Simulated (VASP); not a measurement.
# GaS monolayer and its bilayer, part 4 of 5

Aim: relax GaS monolayer, place its levels against the vacuum, then find how two sheets stack and bind.

VASP 6.6.1, plane waves and PAW; the level of theory is named at each step.

So far. Step 9 (A rigid stacking): Energy at zero smearing: -35.21176 eV.

## (10) A rigid stacking

Level of this step: PBE with D3(BJ); plane waves and PAW (Ga, S) (VASP).

The input, INCAR:

```
SYSTEM = GaS
PREC = Normal
ENCUT = 350
EDIFF = 1E-05
NELM = 120
ISMEAR = 0
SIGMA = 0.03
LREAL = .FALSE.
ALGO = Fast
GGA = PE
IVDW = 12
NBANDS = 26
LORBIT = 11
LWAVE = .FALSE.
LCHARG = .FALSE.
KPAR = 4
IDIPOL = 3
LDIPOL = .TRUE.
DIPOL = 0.5 0.5 0.5
```

The input, POSCAR:

```
GaS
1.0
    3.6031627754      0.0000000000      0.0000000000
   -1.8015813877      3.1204304975      0.0000000000
    0.0000000000      0.0000000000     29.4062639824
Ga S
4 4
Direct
    0.3333333300      0.6666666700      0.3264901400
    0.3333333300      0.6666666700      0.4098540600
    0.6666666700      0.3333333300      0.5901459400
    0.6666666700      0.3333333300      0.6735098600
    0.6666666700      0.3333333300      0.2890540600
    0.6666666700      0.3333333300      0.4472901400
    0.3333333300      0.6666666700      0.5527098600
    0.3333333300      0.6666666700      0.7109459400
```

The input, KPOINTS:

```
Automatic mesh
0
Gamma
12 12 1
0 0 0
```

The projector-augmented-wave data sets are Ga and S (PBE family, release 64).

Started as:

```
mpirun -np 4 vasp_std
```

Output:

```text
[... set-up lines as in an earlier step ...]
 entering main loop
       N       E                     dE             d eps       ncg     rms          rms(c)
DAV:   1     0.203117353228E+03    0.20312E+03   -0.10374E+04   988   0.774E+02
DAV:   2    -0.825902856507E+01   -0.21138E+03   -0.20552E+03  1406   0.172E+02
DAV:   3    -0.335100233574E+02   -0.25251E+02   -0.25044E+02  1248   0.649E+01
DAV:   4    -0.343381172937E+02   -0.82809E+00   -0.82565E+00  1354   0.138E+01
[...]
RMM:  15    -0.333032442514E+02   -0.67777E-04   -0.12207E-05   878   0.120E-02    0.460E-03
RMM:  16    -0.333032730774E+02   -0.28826E-04   -0.66072E-06   825   0.843E-03    0.498E-03
RMM:  17    -0.333032774486E+02   -0.43712E-05   -0.12644E-06   631   0.502E-03
   1 F= -.35210466E+02 E0= -.35210466E+02  d E =-.108982E-12
```

Run time: 9.4 s. Hardware: 4 MPI ranks of AMD EPYC 9R45, shared host; peak memory 0.88 GiB.

OUTCAR, selected parts (step 10):

```text
 Edisp (eV)   -1.90719

  Total      -0.09649    -0.09649     0.03992     0.00000     0.00000     0.00000
  in kB      -0.46759    -0.46759     0.19346     0.00000     0.00000     0.00000
  external pressure =       -0.25 kB  Pullay stress =        0.00 kB

 POSITION                                       TOTAL-FORCE (eV/Angst)
 -----------------------------------------------------------------------------------
     -0.00000      2.08029      9.60086        -0.000000     -0.000000     -0.010026
     -0.00000      2.08029     12.05228         0.000000     -0.000000      0.043598
      1.80158      1.04014     17.35399        -0.000000      0.000000     -0.043598
      1.80158      1.04014     19.80541         0.000000      0.000000      0.010026
      1.80158      1.04014      8.50000        -0.000000     -0.000000     -0.010249
      1.80158      1.04014     13.15313         0.000000     -0.000000     -0.022711
     -0.00000      2.08029     16.25313         0.000000      0.000000      0.022711
     -0.00000      2.08029     20.90626         0.000000      0.000000      0.010249
 -----------------------------------------------------------------------------------
    total drift:                                0.000000     -0.000000      0.000000

  FREE ENERGIE OF THE ION-ELECTRON SYSTEM (eV)
  ---------------------------------------------------
  free  energy   TOTEN  =       -35.2104659937 eV

  energy  without entropy=      -35.2104659937  energy(sigma->0) =      -35.21046599

[... 2 parts as in an earlier step ...]

[... 1 further part left out ...]
[key lines of the parts left out:]
E-fermi :  -1.5100
```

Energy at zero smearing: -35.21047 eV.

## (11) A rigid stacking

INCAR is that of step 10.

The input, POSCAR:

```
GaS
1.0
    3.6031627754      0.0000000000      0.0000000000
   -1.8015813877      3.1204304975      0.0000000000
    0.0000000000      0.0000000000     29.4062639824
Ga S
4 4
Direct
    0.3333333300      0.6666666700      0.3264901400
    0.3333333300      0.6666666700      0.4098540600
    0.0000000000      1.0000000000      0.5901459400
    0.0000000000      1.0000000000      0.6735098600
    0.6666666700      0.3333333300      0.2890540600
    0.6666666700      0.3333333300      0.4472901400
    0.6666666700      0.3333333300      0.5527098600
    0.6666666700      0.3333333300      0.7109459400
```

KPOINTS is that of step 10.

Started as:

```
mpirun -np 4 vasp_std
```

Output:

```text
[... set-up lines as in an earlier step ...]
 entering main loop
       N       E                     dE             d eps       ncg     rms          rms(c)
DAV:   1     0.203459117841E+03    0.20346E+03   -0.10363E+04   988   0.774E+02
DAV:   2    -0.847691458914E+01   -0.21194E+03   -0.20618E+03  1446   0.173E+02
DAV:   3    -0.333980897041E+02   -0.24921E+02   -0.24723E+02  1246   0.649E+01
DAV:   4    -0.341884279221E+02   -0.79034E+00   -0.78870E+00  1346   0.135E+01
[...]
RMM:  15    -0.331423362522E+02   -0.31368E-04   -0.81106E-06   803   0.111E-02    0.422E-03
RMM:  16    -0.331423653396E+02   -0.29087E-04   -0.71341E-06   843   0.877E-03    0.299E-03
RMM:  17    -0.331423743202E+02   -0.89806E-05   -0.18572E-06   623   0.530E-03
   1 F= -.35045835E+02 E0= -.35045835E+02  d E =-.115368E-14
```

It took 9.4 s on 4 MPI ranks; peak memory 0.88 GiB.

OUTCAR, selected parts (step 11):

```text
 Edisp (eV)   -1.90346

  Total      -0.16043    -0.16043     1.81545     0.00000    -0.00000     0.00000
  in kB      -0.77740    -0.77740     8.79743     0.00000    -0.00000     0.00000
  external pressure =        2.41 kB  Pullay stress =        0.00 kB

 POSITION                                       TOTAL-FORCE (eV/Angst)
 -----------------------------------------------------------------------------------
     -0.00000      2.08029      9.60086        -0.000000      0.000000     -0.013931
     -0.00000      2.08029     12.05228        -0.000000      0.000000     -0.070489
      0.00000      0.00000     17.35399         0.000000      0.000000      0.070489
      0.00000      0.00000     19.80541         0.000000      0.000000      0.013931
      1.80158      1.04014      8.50000        -0.000000      0.000000     -0.008469
      1.80158      1.04014     13.15313         0.000000     -0.000000     -0.393341
      1.80158      1.04014     16.25313        -0.000000      0.000000      0.393341
      1.80158      1.04014     20.90626         0.000000      0.000000      0.008469
 -----------------------------------------------------------------------------------
    total drift:                               -0.000028      0.000016     -0.000078

  FREE ENERGIE OF THE ION-ELECTRON SYSTEM (eV)
  ---------------------------------------------------
  free  energy   TOTEN  =       -35.0458353830 eV

  energy  without entropy=      -35.0458353830  energy(sigma->0) =      -35.04583538

[... 2 parts as in an earlier step ...]

[... 1 further part left out ...]
[key lines of the parts left out:]
E-fermi :  -1.3119
```

Energy at zero smearing: -35.04584 eV.

## (12) A rigid stacking

INCAR is that of step 11.

The input, POSCAR:

```
GaS
1.0
    3.6031627754      0.0000000000      0.0000000000
   -1.8015813877      3.1204304975      0.0000000000
    0.0000000000      0.0000000000     29.4062639824
Ga S
4 4
Direct
    0.3333333300      0.6666666700      0.3264901400
    0.3333333300      0.6666666700      0.4098540600
    0.3333333300      0.6666666700      0.5901459400
    0.3333333300      0.6666666700      0.6735098600
    0.6666666700      0.3333333300      0.2890540600
    0.6666666700      0.3333333300      0.4472901400
    1.0000000000      0.0000000000      0.5527098600
    1.0000000000      0.0000000000      0.7109459400
```

KPOINTS is that of step 11.

Started as:

```
mpirun -np 4 vasp_std
```

Output:

```text
[... set-up lines as in an earlier step ...]
 entering main loop
       N       E                     dE             d eps       ncg     rms          rms(c)
DAV:   1     0.203845077680E+03    0.20385E+03   -0.10363E+04   988   0.774E+02
DAV:   2    -0.820495744035E+01   -0.21205E+03   -0.20539E+03  1424   0.173E+02
DAV:   3    -0.335253964369E+02   -0.25320E+02   -0.25118E+02  1270   0.652E+01
DAV:   4    -0.343340895618E+02   -0.80869E+00   -0.80701E+00  1316   0.137E+01
[...]
RMM:  15    -0.333022811373E+02   -0.42324E-04   -0.69197E-06   796   0.102E-02    0.412E-03
RMM:  16    -0.333023188759E+02   -0.37739E-04   -0.96966E-06   860   0.982E-03    0.651E-03
RMM:  17    -0.333023253725E+02   -0.64967E-05   -0.15638E-06   644   0.533E-03
   1 F= -.35210627E+02 E0= -.35210627E+02  d E =-.520553E-19
```

Run time: 9.2 s. Hardware: 4 MPI ranks; peak memory 0.87 GiB; 34 s of CPU time.

Parts of OUTCAR (step 12):

```text
 Edisp (eV)   -1.90830

  Total      -0.06287    -0.06287    -0.02105     0.00000     0.00000     0.00000
  in kB      -0.30466    -0.30466    -0.10201     0.00000     0.00000     0.00000
  external pressure =       -0.24 kB  Pullay stress =        0.00 kB

 POSITION                                       TOTAL-FORCE (eV/Angst)
 -----------------------------------------------------------------------------------
     -0.00000      2.08029      9.60086         0.000000     -0.000000     -0.009980
     -0.00000      2.08029     12.05228         0.000000      0.000000      0.048346
     -0.00000      2.08029     17.35399        -0.000000     -0.000000     -0.048346
     -0.00000      2.08029     19.80541        -0.000000      0.000000      0.009980
      1.80158      1.04014      8.50000         0.000000      0.000000     -0.010404
      1.80158      1.04014     13.15313         0.000000      0.000000     -0.011904
      0.00000      0.00000     16.25313         0.000000      0.000000      0.011904
      0.00000      0.00000     20.90626        -0.000000      0.000000      0.010404
 -----------------------------------------------------------------------------------
    total drift:                               -0.000014      0.000007      0.000441

  FREE ENERGIE OF THE ION-ELECTRON SYSTEM (eV)
  ---------------------------------------------------
  free  energy   TOTEN  =       -35.2106266144 eV

  energy  without entropy=      -35.2106266144  energy(sigma->0) =      -35.21062661

[... 2 parts as in an earlier step ...]

[... 1 further part left out ...]
[key lines of the parts left out:]
E-fermi :  -1.4631
```

Energy at zero smearing: -35.21063 eV.

## (13) Relaxing the bilayer

The lowest stacking relaxes at the monolayer's lattice.

Changes to INCAR since step 12:

```diff
@@ -3,3 +3,3 @@
 ENCUT = 350
-EDIFF = 1E-05
+EDIFF = 1E-06
 NELM = 120
@@ -16,2 +16,8 @@
 KPAR = 4
+IBRION = 2
+NSW = 50
+ISIF = 2
+EDIFFG = -0.015
+POTIM = 0.4
+MAXMIX = 40
 IDIPOL = 3
```

The input, POSCAR:

```
GaS
1.0
    3.6031627754      0.0000000000      0.0000000000
   -1.8015813877      3.1204304975      0.0000000000
    0.0000000000      0.0000000000     29.4062639824
Ga S
4 4
Direct
    0.3333333300      0.6666666700      0.3264901400
    0.3333333300      0.6666666700      0.4098540600
    0.6666666700      0.3333333300      0.5901459400
    0.6666666700      0.3333333300      0.6735098600
    0.6666666700      0.3333333300      0.2890540600
    0.6666666700      0.3333333300      0.4472901400
    0.0000000000      1.0000000000      0.5527098600
    0.0000000000      1.0000000000      0.7109459400
```

KPOINTS is that of step 12.

Started as:

```
mpirun -np 4 vasp_std
```

Output:

```text
[... set-up lines as in an earlier step ...]
 entering main loop
       N       E                     dE             d eps       ncg     rms          rms(c)
[... 5 cycles as in an earlier step ...]
RMM:   6    -0.334260447973E+02    0.93607E+00   -0.14467E+00   988   0.434E+00    0.858E+00
RMM:   7    -0.333628537360E+02    0.63191E-01   -0.14313E+00   988   0.442E+00    0.172E+00
RMM:   8    -0.333023723398E+02    0.60481E-01   -0.20830E-01   988   0.202E+00    0.306E-01
RMM:   9    -0.333034949361E+02   -0.11226E-02   -0.16404E-02   994   0.725E-01    0.138E-01
RMM:  10    -0.333035836000E+02   -0.88664E-04   -0.43040E-03  1113   0.324E-01    0.622E-02
RMM:  11    -0.333036984457E+02   -0.11485E-03   -0.72748E-04  1126   0.138E-01    0.367E-02
RMM:  12    -0.333037718247E+02   -0.73379E-04   -0.16529E-04  1020   0.587E-02    0.998E-03
RMM:  13    -0.333038241421E+02   -0.52317E-04   -0.52303E-05  1094   0.291E-02    0.674E-03
RMM:  14    -0.333039114814E+02   -0.87339E-04   -0.14722E-05   986   0.157E-02    0.694E-03
RMM:  15    -0.333039510846E+02   -0.39603E-04   -0.78213E-06   815   0.978E-03    0.380E-03
RMM:  16    -0.333039858697E+02   -0.34785E-04   -0.80671E-06   808   0.873E-03    0.602E-03
RMM:  17    -0.333039940201E+02   -0.81504E-05   -0.19659E-06   694   0.469E-03    0.124E-03
RMM:  18    -0.333039954045E+02   -0.13844E-05   -0.49883E-07   618   0.244E-03    0.766E-04
RMM:  19    -0.333040039914E+02   -0.85869E-05   -0.37808E-07   604   0.212E-03    0.865E-04
RMM:  20    -0.333040064153E+02   -0.24239E-05   -0.84905E-08   449   0.134E-03    0.857E-04
RMM:  21    -0.333040097496E+02   -0.33343E-05   -0.18036E-07   460   0.139E-03    0.519E-04
RMM:  22    -0.333040101510E+02   -0.40143E-06   -0.17536E-08   315   0.984E-04
   1 F= -.35211775E+02 E0= -.35211775E+02  d E =-.352118E+02
 curvature:   0.00 expect dE= 0.000E+00 dE for cont linesearch  0.000E+00
 trial: gam= 0.00000 g(F)=  0.205E-03 g(S)=  0.000E+00 ort = 0.000E+00 (trialstep = 0.100E+01)
 search vector abs. value=  0.205E-03
 bond charge predicted
       N       E                     dE             d eps       ncg     rms          rms(c)
DAV:   1    -0.333042598303E+02   -0.25008E-03   -0.19996E-03  1324   0.200E-01    0.284E-02
RMM:   2    -0.333042465956E+02    0.13235E-04   -0.15627E-04   988   0.615E-02    0.353E-02
RMM:   3    -0.333042515156E+02   -0.49200E-05   -0.29287E-05   988   0.282E-02    0.110E-02
RMM:   4    -0.333042528651E+02   -0.13495E-05   -0.85061E-06   989   0.143E-02    0.454E-03
RMM:   5    -0.333042618245E+02   -0.89594E-05   -0.32134E-06   750   0.849E-03    0.366E-03
RMM:   6    -0.333042638712E+02   -0.20468E-05   -0.13418E-06   657   0.475E-03    0.328E-03
RMM:   7    -0.333042630265E+02    0.84470E-06   -0.38745E-07   630   0.295E-03
   2 F= -.35211895E+02 E0= -.35211895E+02  d E =-.120170E-03
 trial-energy change:   -0.000120  1 .order   -0.000120   -0.000205   -0.000035
 step:   1.2076(harm=  1.2076)  dis= 0.00228  next Energy=   -35.211898 (dE=-0.124E-03)
 reached required accuracy - stopping structural energy minimisation
```

Wall time 14 s (4 MPI ranks); peak memory 0.88 GiB; 55 s of CPU time.

OUTCAR, selected parts (step 13):

```text
   NELECT =      36.0000    total number of electrons

 Edisp (eV)   -1.90776

 dipolmoment           0.000000      0.000000     -0.000703 electrons x Angstroem

 E-fermi :  -1.5180

 k-point     1 :       0.0000    0.0000    0.0000
  band No.  band energies     occupation
    ...
     14      -2.7077      2.00000
     15      -2.6745      2.00000
     16      -2.6745      2.00000
     17      -2.3789      2.00000
     18      -1.6755      2.00000
     19       0.5144      0.00000
     20       0.8926      0.00000
     21       1.6676      0.00000
     22       1.7309      0.00000
     23       3.4280      0.00000
    ...

 Edisp (eV)   -1.90763

  Total      -0.03981    -0.03981    -0.03167     0.00000     0.00000     0.00000
  in kB      -0.19293    -0.19293    -0.15348     0.00000     0.00000     0.00000
  external pressure =       -0.18 kB  Pullay stress =        0.00 kB

 POSITION                                       TOTAL-FORCE (eV/Angst)
 -----------------------------------------------------------------------------------
     -0.00000      2.08029      9.60049        -0.000000     -0.000000      0.004476
     -0.00000      2.08029     12.05416        -0.000000     -0.000000      0.010605
      1.80158      1.04014     17.35226         0.000000     -0.000000     -0.010324
      1.80158      1.04014     19.80576        -0.000000     -0.000000     -0.003770
      1.80158      1.04014      8.49957        -0.000000      0.000000     -0.010113
      1.80158      1.04014     13.15245         0.000000     -0.000000      0.006123
      1.80158      3.12043     16.25369         0.000000     -0.000000     -0.006629
     -0.00000      0.00000     20.90668        -0.000000     -0.000000      0.009632
 -----------------------------------------------------------------------------------
    total drift:                                0.000001      0.000010      0.000872

  FREE ENERGIE OF THE ION-ELECTRON SYSTEM (eV)
  ---------------------------------------------------
  free  energy   TOTEN  =       -35.2118947053 eV

  energy  without entropy=      -35.2118947052  energy(sigma->0) =      -35.21189471

 vacuum level on the upper side and lower side of the slab         4.178         4.189

[... 7 parts as in an earlier step ...]

[... 11 further parts left out ...]
```

CONTCAR:

```
GaS
   1.00000000000000
     3.6031627754000000    0.0000000000000000    0.0000000000000000
    -1.8015813877000000    3.1204304975000001    0.0000000000000000
     0.0000000000000000    0.0000000000000000   29.4062639823999987
  Ga              S
     4     4
Direct
     0.3333333300000021    0.6666666699999979    0.3264775589055892
     0.3333333300000021    0.6666666699999979    0.4099181869294184
     0.6666666699999979    0.3333333300000021    0.5900873541625793
     0.6666666699999979    0.3333333300000021    0.6735217508375297
     0.6666666699999979    0.3333333300000021    0.2890395907845099
     0.6666666699999979    0.3333333300000021    0.4472668891713399
     1.0000000000000000    1.0000000000000000    0.5527286960986042
     0.0000000000000000    0.0000000000000000    0.7109599731104294
```

The run keeps the 6 symmetry operations of its start, so it cannot find a distortion of lower symmetry.

No atom moved by 0.005 Å in the relaxation.

This step gave:

```
electronic cycles              : 29
Fermi energy                   : -1.518 eV
dipole moment                  : 0, 0, -7.03e-4 e·Å
gap on the k-mesh              : 2.101 eV
least direct gap on the k-mesh : 2.190 eV
```

The run ended after 2 ionic steps, 0.000 eV below its first step, once the forces on the free atoms met EDIFFG = -0.015.

(Continued in part 5 of 5.)

[Lines on the potential files, build, host, timing and source positions are cut from VASP's logs without a mark.]

[Logs are printed without paths, hosts, clocks, repeated set-up lines and the standing remarks that a program may print on its own settings, such as how far it seeks lower states.]

[Hosts, paths, dates, database ids (printed as entryN), source tags and the programs' standing remarks are cut or masked in the printed files.]

[Runs that stopped without an error message from VASP are left out.]

[In band tables of VASP the shares of atoms and orbitals are scaled to a sum of 1 inside the atoms' spheres.]
